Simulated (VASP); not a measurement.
Consider the following.

```yaml
crystal:
  lattice:
    - [0.00000, 3.09567, 3.09567]
    - [3.09567, 0.00000, 3.09567]
    - [3.09567, 3.09567, 0.00000]
  atoms:
    - { symbol: Cd, position: [0.00000, 0.00000, 0.00000] }
    - { symbol: Se, position: [0.25000, 0.25000, 0.25000] }
```

Level of theory: PBE GGA, VASP's PBE PAW potentials (set 64) (plane waves; VASP 6.6.1). Settings: 480 eV cut-off, 10×10×10 Γ-centred mesh, Gaussian smearing of 0.050 eV, potentials Cd Se.

Stress in GPa, positive for a compressed cell; the cube axes lie along x, y and z, and the ions stay on their sites.

```json
[
 {"strain": "none", "σxx": "0.32", "σyy": "0.32", "σzz": "0.32"},
 {"strain": "εzz = +0.5 %", "σxx": "0.12", "σyy": "0.12", "σzz": "0.03"},
 {"strain": "εzz = -0.5 %", "σxx": "0.53", "σyy": "0.53", "σzz": "0.61"},
 {"strain": "εzz = +1.0 %", "σxx": "-0.07", "σyy": "-0.07", "σzz": "-0.25"},
 {"strain": "εzz = -1.0 %", "σxx": "0.74", "σyy": "0.74", "σzz": "0.91"},
 {"strain": "εzz = +1.5 %", "σxx": "-0.26", "σyy": "-0.26", "σzz": "-0.53"},
 {"strain": "εzz = -1.5 %", "σxx": "0.96", "σyy": "0.96", "σzz": "1.20"},
 {"strain": "εzz = +2.0 %", "σxx": "-0.44", "σyy": "-0.44", "σzz": "-0.81"},
 {"strain": "εzz = -2.0 %", "σxx": "1.19", "σyy": "1.19", "σzz": "1.50"}
]
```

Fit C11 and C12 to these rows, and predict the stress for εzz = -2.5 %.

Least squares on Δσ_i = −C11 ε_i − C12 (ε_j + ε_k) over all components shown gives C11 = 58 GPa and C12 = 41 GPa, and so σxx, σyy, σzz = 1.34, 1.34, 1.76 GPa. The run gave 1.43, 1.43, 1.81 GPa; the difference holds the non-linear terms and numerical noise.

Left out are shears, moved atoms, failed runs and, from the fit, strains over 2.5 %.

The compound is CdSe in the zinc blende structure, whereas wurtzite is the usual form.
